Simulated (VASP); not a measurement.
Mg$_{3}$Sb$_{2}$ (a-la2o3) is relaxed at rising pressure, each step from the one before. Symmetry mostly holds the structure type, and other phases were not tried. The mesh follows the cell, and a change of mesh leaves a small step in the series.

Input:

```yaml
crystal:
  lattice:
    - [2.25139, -3.89953, 0.00000]
    - [2.25139, 3.89953, 0.00000]
    - [0.00000, 0.00000, 7.10369]
  atoms:
    - { symbol: Mg, position: [0.00000, 0.00000, 0.00000] }
    - { symbol: Mg, position: [0.33333, 0.66667, 0.63266] }
    - { symbol: Mg, position: [0.66667, 0.33333, 0.36734] }
    - { symbol: Sb, position: [0.33333, 0.66667, 0.22413] }
    - { symbol: Sb, position: [0.66667, 0.33333, 0.77587] }
```

Computed with LDA (Ceperley-Alder, Perdew-Zunger), VASP's LDA PAW potentials (set 64) (plane waves; VASP). Run with 500 eV cut-off, 6×6×3 Γ-centred mesh, Gaussian smearing of 0.050 eV at 0 GPa (first-order Methfessel-Paxton smearing of 0.1 eV from 5 GPa up), potentials Mg Sb.

| P (GPa) | V (Å³/atom) | H − H(0) (eV/atom) | space group | k-mesh |
|---|---|---|---|---|
| 0 | 24.95 | 0.000 | P-3m1 | 6×6×3 |
| 5 | 22.89 | 0.738 | P-3m1 | 8×8×5 |
| 10 | 21.45 | 1.429 | P-3m1 | 8×8×5 |
| 20 | 19.51 | 2.703 | P-3m1 | 9×9×5 |
| 30 | 18.16 | 3.876 | P-3m1 | 9×9×5 |
| 45 | 16.70 | 5.504 | P-3m1 | 9×9×5 |

Pressures at which the relaxation failed are left out.
